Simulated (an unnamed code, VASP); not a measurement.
**LiSi2 in VASP and in the unnamed code**

File INCAR:

```
SYSTEM = LiSi2
  PREC = Accurate
  ENCUT = 600
  EDIFF = 1E-6
  ISMEAR = 0
  SIGMA = 0.1
  LREAL = .FALSE.
  LASPH = .TRUE.
  NELM = 80
  ALGO = Fast
  ISIF = 3
  LWAVE = .FALSE.
  LCHARG = .FALSE.
  GGA = PE
  IBRION = 2
  NSW = 90
  EDIFFG = -0.04
```

The input KPOINTS:

```
regular mesh
0
G
  6 6 4
  0 0 0
```

File POSCAR:

```
LiSi2
1.0
    3.6341042500      0.0000000000      0.0000000000
   -1.8170521200      3.1472266000      0.0000000000
    0.0000000000      0.0000000000      5.8906268400
Li Si
2 4
Direct
    0.0000000000      0.0000000000      0.2500000000
    0.0000000000      0.0000000000      0.7500000000
    0.6666666700      0.3333333300      0.0613439400
    0.3333333300      0.6666666700      0.5613439400
    0.6666666700      0.3333333300      0.4386560600
    0.3333333300      0.6666666700      0.9386560600
```

Input for the unnamed code:

```yaml
crystal:
  lattice:
    - [3.63410425, 0.0, 0.0]
    - [-1.81705212, 3.1472266, 0.0]
    - [0.0, 0.0, 5.89062684]
  atoms:
    - { symbol: Li, position: [0.0, 0.0, 0.25] }
    - { symbol: Li, position: [0.0, 0.0, 0.75] }
    - { symbol: Si, position: [0.66666667, 0.33333333, 0.06134394] }
    - { symbol: Si, position: [0.33333333, 0.66666667, 0.56134394] }
    - { symbol: Si, position: [0.66666667, 0.33333333, 0.43865606] }
    - { symbol: Si, position: [0.33333333, 0.66666667, 0.93865606] }
basis:
  ecutwfc: 420
kpoints:
  mp_grid: { grid: [6, 6, 4] }
hamiltonian:
  xc: pbe
scf:
  occupations: { method: gaussian, width: 0.1 }
  lower_state_search: "off"
output:
  forces: true
  stress: true
  eigenvalues: true
relax:
  adjacent_minimum: "off"
  f_tol: 0.04
  max_steps: 70
  cell: { stress_tol: 0.4 }
```

Alike in both runs: task relaxation of cell and atoms; functional PBE; k mesh 6 × 6 × 4; occupations gaussian, width 0.1 eV; no spin polarisation.

|  | VASP | unnamed code |
| --- | --- | --- |
| version | VASP 6.6.1 | unnamed code |
| potentials or method | VASP PAW PBE potentials, release 64 (Li_sv, Si) | scalar-relativistic, plane waves, PAW |
| plane-wave cutoff (eV) | 600 | 420 |
| valence electrons in the cell | 22 | 22 |

```csv
,VASP,unnamed code,unnamed code less VASP
"gap on the k mesh at the Fermi level, each at its own relaxed structure (eV)",none,none,-
relaxed volume (Å³/atom),14.98,15.00,+0.015
relaxed cell length with the largest relative difference (Å),4.275,4.277,+0.0022
energy change over the relaxation (meV/atom),-593,-598,-4.7
```

A gap of «none» marks a metal or a gap that the smearing closes.

Caveats: the cutoff is under 1.25 times the usual one of these potentials, so pressure, stress and relaxed cells hold a basis-set (Pulay) error (VASP); the volume moved by over 15 %.

Run times:

- unnamed code: 15 s of wall time on 1 thread of an Arm Neoverse V2, started by `dft run input.yaml --threads 1 --pin off --max-ram 2048MiB --backend cpu --events-out ev --progress --plain --runs-dir out`.

Each run was timed once on a host shared with other jobs, which can slow it. The unnamed code's time covers its whole relaxation, of 10 steps. The unnamed code was a development build. These times show the scale of the cost.
